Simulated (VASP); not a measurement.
# Born charge of KMgH3 from moved atoms

How much charge moves with an atom of KMgH3? The cell has space group Pm-3m. The start is a cell from a database of measured crystal structures.

Program: VASP 6.6.1. Level of theory: r2SCAN; plane waves and PAW (K_sv, Mg, H), in the first sound run; inputs show where later runs differ. Results are calculated unless marked as measured.

### Step 1. The starting structure

Symmetry: Pm-3m, No. 221, cubic system. The conventional cell has a = 4.025 Å, b = 4.025 Å, c = 4.025 Å, α = 90.00°, β = 90.00°, γ = 90.00°. Nearest to K lie 12 H at 2.85 Å. Nearest to Mg lie 6 H at 2.01 Å. H has 2 Mg at 2.01 Å and 8 H at 2.85 Å and 4 K at 2.85 Å nearest. Farther neighbours are not listed.

Structure file:

```xyz
5
Lattice="4.0250 0.0000 0.0000 0.0000 4.0250 0.0000 0.0000 0.0000 4.0250" Properties=species:S:1:pos:R:3 pbc="T T T"
K     0.0000    0.0000    0.0000
Mg    2.0125    2.0125    2.0125
H     0.0000    2.0125    2.0125
H     2.0125    0.0000    2.0125
H     2.0125    2.0125    0.0000
```

### Step 2. Relaxation

The atoms are relaxed first inside the given cell, which is kept (ISIF = 2), since the response to fields depends on the positions.

Contents of INCAR:

```
SYSTEM = KMgH3
PREC = Accurate
ENCUT = 400
EDIFF = 1E-06
NELM = 100
ISMEAR = 0
SIGMA = 0.05
LREAL = .FALSE.
ALGO = Normal
METAGGA = R2SCAN
LASPH = .TRUE.
NBANDS = 13
LWAVE = .FALSE.
LCHARG = .FALSE.
KPAR = 2
IBRION = 2
NSW = 60
ISIF = 2
EDIFFG = -0.01
```

Contents of POSCAR:

```
KMgH3
1.0
    4.0250000000      0.0000000000      0.0000000000
    0.0000000000      4.0250000000      0.0000000000
    0.0000000000      0.0000000000      4.0250000000
K Mg H
1 1 3
Direct
    0.0000000000      0.0000000000      0.0000000000
    0.5000000000      0.5000000000      0.5000000000
    0.0000000000      0.5000000000      0.5000000000
    0.5000000000      0.0000000000      0.5000000000
    0.5000000000      0.5000000000      0.0000000000
```

Contents of KPOINTS:

```
Automatic mesh
0
Gamma
5 5 5
0 0 0
```

Potentials, in the order of the species: K_sv, Mg and H (PBE family, release 64).

Command:

```console
$ mpirun -np 2 vasp_std
```

The program printed:

```text
[banner, memory and clock lines left out]
running    2 mpi-ranks, on    1 nodes
 distrk:  each k-point on    1 cores,    2 groups
 distr:  one band on    1 cores,    1 groups

 POSCAR found type information on POSCAR K MgH
 POSCAR found :  3 types and       5 ions
|                                                                             |
|               ----> ADVICE to this user running VASP <----                  |
|                                                                             |
|     You enforced a specific xc type in the INCAR file but a different       |
|     [... a line on the potential file left out ...]
|     I HOPE YOU KNOW WHAT YOU ARE DOING!                                     |
|                                                                             |

 LDA part: xc-table for (None), standard interpolation
 POSCAR, INCAR and KPOINTS ok, starting setup
 FFT: planning ... GRIDC
 FFT: planning ... GRID_SOFT
 FFT: planning ... GRID
 WAVECAR not read
 entering main loop
       N       E                     dE             d eps       ncg     rms          rms(c)
DAV:   1     0.357905147390E+02    0.35791E+02   -0.51626E+03   260   0.780E+02
DAV:   2    -0.229175114900E+02   -0.58708E+02   -0.56937E+02   325   0.212E+02
DAV:   3    -0.257648053475E+02   -0.28473E+01   -0.28386E+01   395   0.364E+01
DAV:   4    -0.258443495991E+02   -0.79544E-01   -0.79530E-01   392   0.556E+00
DAV:   5    -0.258453164703E+02   -0.96687E-03   -0.96669E-03   374   0.620E-01    0.609E+00
DAV:   6    -0.226396678408E+02    0.32056E+01   -0.12942E+00   396   0.101E+01    0.325E+00
DAV:   7    -0.222957921330E+02    0.34388E+00   -0.67784E-01   330   0.479E+00    0.888E-01
DAV:   8    -0.223049973050E+02   -0.92052E-02   -0.34467E-02   313   0.141E+00    0.501E-01
DAV:   9    -0.223086286742E+02   -0.36314E-02   -0.32824E-03   361   0.643E-01    0.113E-01
DAV:  10    -0.223086089469E+02    0.19727E-04   -0.61709E-04   358   0.180E-01    0.526E-02
DAV:  11    -0.223086103390E+02   -0.13920E-05   -0.68261E-05   335   0.697E-02    0.549E-03
DAV:  12    -0.223086105669E+02   -0.22797E-06   -0.52858E-06   364   0.181E-02
   1 F= -.22308611E+02 E0= -.22308611E+02  d E =-.223086E+02
 curvature:   0.00 expect dE= 0.000E+00 dE for cont linesearch  0.000E+00
 trial: gam= 0.00000 g(F)=  0.000E+00 g(S)=  0.000E+00 ort = 0.000E+00 (trialstep = 0.100E+01)
 search vector abs. value=  0.100E-09
 reached required accuracy - stopping structural energy minimisation
```

Elapsed: 9 s, on 2 MPI ranks of AMD EPYC 9R45, shared host; peak memory 0.26 GiB; 17 s of CPU time.

Lines that name or quote the potential files are left out of all logs, and their timing lines are given in words.

From OUTCAR (step 2):

```text
ion  position               nearest neighbor table
   1  0.000  0.000  0.000-   2 3.49   2 3.49   2 3.49   2 3.49   2 3.49   2 3.49   2 3.49   2 3.49

  LATTYP: Found a simple cubic cell.
 ALAT       =     4.0250000000

 Subroutine GETGRP returns: Found 48 space group operations
 (whereof 48 operations were pure point group operations)

The static configuration has the point symmetry O_h .

 Found     10 irreducible k-points:

   k-points           NKPTS =     10   k-points in BZ     NKDIM =     10   number of bands    NBANDS=     13

   dimension x,y,z NGX =    28 NGY =   28 NGZ =   28
   dimension x,y,z NGXF=    56 NGYF=   56 NGZF=   56

   ENCUT  =  400.0 eV  29.40 Ry    5.42 a.u.   6.56  6.56  6.56*2*pi/ulx,y,z

   NELECT =      14.0000    total number of electrons

 k-points in reciprocal lattice and weights: Automatic mesh
   0.00000000  0.00000000  0.00000000       0.008
   0.20000000  0.00000000  0.00000000       0.048
   0.40000000  0.00000000  0.00000000       0.048
   0.20000000  0.20000000  0.00000000       0.096
   0.40000000  0.20000000  0.00000000       0.192
   0.40000000  0.40000000  0.00000000       0.096
   0.20000000  0.20000000  0.20000000       0.064
   0.40000000  0.20000000  0.20000000       0.192
   0.40000000  0.40000000  0.20000000       0.192
   0.40000000  0.40000000  0.40000000       0.064

 average (electrostatic) potential at core
       1 -40.0482       2 -43.7200       3 -36.0251       4 -36.0251       5 -36.0251

 E-fermi :  -0.3468

 k-point     1 :       0.0000    0.0000    0.0000
  band No.  band energies     occupation
    ...
      3     -13.3617      2.00000
      4     -13.3617      2.00000
      5      -6.0105      2.00000
      6      -0.9801      2.00000
      7      -0.9801      2.00000
      8       5.9235      0.00000
      9       5.9235      0.00000
     10       5.9235      0.00000
     11       8.2958      0.00000
     12       8.2958      0.00000
    ...

 k-point     2 :       0.2000    0.0000    0.0000
  band No.  band energies     occupation
    ...
      3     -13.3550      2.00000
      4     -13.3550      2.00000
      5      -5.6342      2.00000
      6      -1.5719      2.00000
      7      -0.8442      2.00000
      8       5.7848      0.00000
      9       5.7848      0.00000
     10       6.2095      0.00000
     11       7.3307      0.00000
     12       8.6864      0.00000
    ...

 k-point     3 :       0.4000    0.0000    0.0000
  band No.  band energies     occupation
    ...
      3     -13.3440      2.00000
      4     -13.3440      2.00000
      5      -4.6846      2.00000
      6      -2.8611      2.00000
      7      -0.5978      2.00000
      8       5.5426      0.00000
      9       5.5426      0.00000
     10       6.1594      0.00000
     11       7.3384      0.00000
     12       9.2469      0.00000
    ...

  Total       -0.5458074     -0.5458074     -0.5458074      0.0000000      0.0000000     -0.0000000
  in kB      -13.4107290    -13.4107290    -13.4107290      0.0000000      0.0000000     -0.0000000
  external PRESSURE =     -13.4107290 kB  Pullay stress =       0.0000000 kB

  energy-cutoff  :      400.00
  volume of cell :       65.21
      direct lattice vectors                 reciprocal lattice vectors
     4.025000000  0.000000000  0.000000000     0.248447205  0.000000000  0.000000000
     0.000000000  4.025000000  0.000000000     0.000000000  0.248447205  0.000000000
     0.000000000  0.000000000  4.025000000     0.000000000  0.000000000  0.248447205

 POSITION                                       TOTAL-FORCE (eV/Angst)
 -----------------------------------------------------------------------------------
      0.00000      0.00000      0.00000         0.000000      0.000000      0.000000
      2.01250      2.01250      2.01250         0.000000      0.000000      0.000000
      0.00000      2.01250      2.01250         0.000000      0.000000      0.000000
      2.01250      0.00000      2.01250         0.000000      0.000000      0.000000
      2.01250      2.01250      0.00000         0.000000      0.000000      0.000000
 -----------------------------------------------------------------------------------
    total drift:                               -0.000000     -0.000000     -0.000000

  FREE ENERGIE OF THE ION-ELECTRON SYSTEM (eV)
  ---------------------------------------------------
  free  energy   TOTEN  =       -22.3086105669 eV

  energy  without entropy=      -22.3086105669  energy(sigma->0) =      -22.30861057

 reached required accuracy - stopping structural energy minimisation

[... 3 further parts left out ...]
```

CONTCAR:

```
KMgH3
   1.00000000000000
     4.0250000000000004    0.0000000000000000    0.0000000000000000
     0.0000000000000000    4.0250000000000004    0.0000000000000000
     0.0000000000000000    0.0000000000000000    4.0250000000000004
  K               Mg              H
     1     1     3
Direct
     0.0000000000000000    0.0000000000000000    0.0000000000000000
     0.5000000000000000    0.5000000000000000    0.5000000000000000
     0.0000000000000000    0.5000000000000000    0.5000000000000000
     0.5000000000000000    0.0000000000000000    0.5000000000000000
     0.5000000000000000    0.5000000000000000    0.0000000000000000
```

The PAW data sets were made with PBE, which is usual practice but a small mismatch for other functionals. The run keeps the 48 symmetry operations of its start, so it cannot find a distortion of lower symmetry.

The forces vanish from the start, and no atom moves.

This step gave:

```yaml
free_energy_toten: -22.31 eV
fermi_energy: -0.3468 eV
pressure: -1.341 GPa
```

The forces stay under 1e-4 eV/Å.

### Step 3. Ground state

This step: LDA; plane waves and PAW (K_sv, Mg, H) (VASP 6.6.1).

A ground-state run shows first whether the cell has a gap, which the next steps need; its size sets how fine their mesh has to be.

Contents of INCAR:

```
SYSTEM = KMgH3
PREC = Accurate
ENCUT = 400
EDIFF = 1E-07
NELM = 100
ISMEAR = 0
SIGMA = 0.01
LREAL = .FALSE.
ALGO = Normal
GGA = CA
NBANDS = 13
LORBIT = 11
LWAVE = .FALSE.
LCHARG = .FALSE.
KPAR = 2
```

POSCAR is that of step 2.

Contents of KPOINTS:

```
Automatic mesh
0
Gamma
6 6 6
0 0 0
```

Command:

```console
$ mpirun -np 2 vasp_std
```

The program printed:

```text
[banner, memory and clock lines left out]
running    2 mpi-ranks, on    1 nodes
 distrk:  each k-point on    1 cores,    2 groups
 distr:  one band on    1 cores,    1 groups

 POSCAR found type information on POSCAR K MgH
 POSCAR found :  3 types and       5 ions
 [... a notice as in an earlier step ...]

 LDA part: xc-table for (Slater(with rela. corr.)+CA(PZ))
 , standard interpolation
 POSCAR, INCAR and KPOINTS ok, starting setup
 FFT: planning ... GRIDC
 FFT: planning ... GRID_SOFT
 FFT: planning ... GRID
 WAVECAR not read
 entering main loop
       N       E                     dE             d eps       ncg     rms          rms(c)
DAV:   1     0.417921699830E+02    0.41792E+02   -0.54797E+03   520   0.778E+02
DAV:   2    -0.130067094996E+02   -0.54799E+02   -0.52625E+02   630   0.198E+02
DAV:   3    -0.153731304652E+02   -0.23664E+01   -0.23591E+01   815   0.331E+01
DAV:   4    -0.154466764977E+02   -0.73546E-01   -0.73513E-01   710   0.467E+00
DAV:   5    -0.154477999277E+02   -0.11234E-02   -0.11234E-02   772   0.568E-01    0.597E+00
DAV:   6    -0.146992534240E+02    0.74855E+00   -0.49216E-01   630   0.424E+00    0.416E+00
DAV:   7    -0.144647648155E+02    0.23449E+00   -0.59120E-01   643   0.406E+00    0.181E+00
DAV:   8    -0.144688080721E+02   -0.40433E-02   -0.42721E-02   616   0.170E+00    0.202E-01
DAV:   9    -0.144686913557E+02    0.11672E-03   -0.23538E-03   720   0.330E-01    0.103E-01
DAV:  10    -0.144686706780E+02    0.20678E-04   -0.41463E-04   688   0.148E-01    0.306E-02
DAV:  11    -0.144686690541E+02    0.16239E-05   -0.89772E-06   719   0.198E-02    0.701E-03
DAV:  12    -0.144686683842E+02    0.66989E-06   -0.29894E-06   673   0.876E-03    0.156E-03
DAV:  13    -0.144686683629E+02    0.21353E-07   -0.28128E-07   656   0.349E-03
   1 F= -.14468668E+02 E0= -.14468668E+02  d E =-.699916E-35
```

Run time: 3 s. Hardware: 2 MPI ranks; peak memory 0.22 GiB; 5.1 s of CPU time.

From OUTCAR (step 3):

```text
The static configuration has the point symmetry O_h .

 Found     20 irreducible k-points:

   k-points           NKPTS =     20   k-points in BZ     NKDIM =     20   number of bands    NBANDS=     13

   NELECT =      14.0000    total number of electrons

 E-fermi :  -0.2244

 k-point     1 :       0.0000    0.0000    0.0000
  band No.  band energies     occupation
    ...
      3     -12.7173      2.00000
      4     -12.7173      2.00000
      5      -5.9401      2.00000
      6      -0.8075      2.00000
      7      -0.8075      2.00000
      8       5.1888      0.00000
      9       5.1888      0.00000
     10       5.1888      0.00000
     11       7.5377      0.00000
     12       7.5377      0.00000
    ...

 k-point     2 :       0.1667    0.0000    0.0000
  band No.  band energies     occupation
    ...
      3     -12.7118      2.00000
      4     -12.7118      2.00000
      5      -5.6718      2.00000
      6      -1.2526      2.00000
      7      -0.6981      2.00000
      8       5.0822      0.00000
      9       5.0822      0.00000
     10       5.3443      0.00000
     11       6.8199      0.00000
     12       7.8078      0.00000
    ...

  Total       -1.2890478     -1.2890478     -1.2890478     -0.0000000     -0.0000000      0.0000000
  in kB      -31.6724721    -31.6724721    -31.6724721     -0.0000000     -0.0000000      0.0000000
  external PRESSURE =     -31.6724721 kB  Pullay stress =       0.0000000 kB

 POSITION                                       TOTAL-FORCE (eV/Angst)
 -----------------------------------------------------------------------------------
      0.00000      0.00000      0.00000         0.000000      0.000000      0.000000
      2.01250      2.01250      2.01250         0.000000      0.000000      0.000000
      0.00000      2.01250      2.01250         0.000000      0.000000      0.000000
      2.01250      0.00000      2.01250         0.000000      0.000000      0.000000
      2.01250      2.01250      0.00000         0.000000      0.000000      0.000000
 -----------------------------------------------------------------------------------
    total drift:                               -0.000000     -0.000000      0.000000

  FREE ENERGIE OF THE ION-ELECTRON SYSTEM (eV)
  ---------------------------------------------------
  free  energy   TOTEN  =       -14.4686683629 eV

  energy  without entropy=      -14.4686683629  energy(sigma->0) =      -14.46866836

 total charge
# of ion       s       p       d       tot
------------------------------------------
    1        1.955   5.515   0.045   7.515
    2        0.161   0.150   0.034   0.345
    3        0.520   0.002   0.000   0.522
    4        0.520   0.002   0.000   0.522
    5        0.520   0.002   0.000   0.522
--------------------------------------------------
tot          3.677   5.670   0.079   9.426

[... 6 parts as in an earlier step ...]

[... 6 further parts left out ...]
```

The gap is read on the k-mesh alone, so it is an upper bound where the band edges lie off the mesh. The PAW data sets were made with PBE, though LDA sets exist; this is a small mismatch.

Numbers from this step:

* free energy (TOTEN): -14.47 eV
* Fermi energy: -0.2244 eV
* pressure: -3.167 GPa
* gap on the k-mesh: 2.072 eV
* least direct gap on the k-mesh: 4.239 eV

The cell has a gap of 2.07 eV on this mesh and a pressure of -3.2 GPa, which holds the misfit of the given cell and coordinates with this functional, and any error of cutoff, mesh and data sets.

[end of part 1 of 3]

[Lines on the potential files, build, host, timing and source positions are cut from VASP's logs without a mark.]

[Logs are printed without paths, hosts, clocks, repeated set-up lines and the standing remarks that a program may print on its own settings, such as how far it seeks lower states.]

[Hosts, paths, dates, database ids (printed as entryN), source tags and the programs' standing remarks are cut or masked in the printed files.]
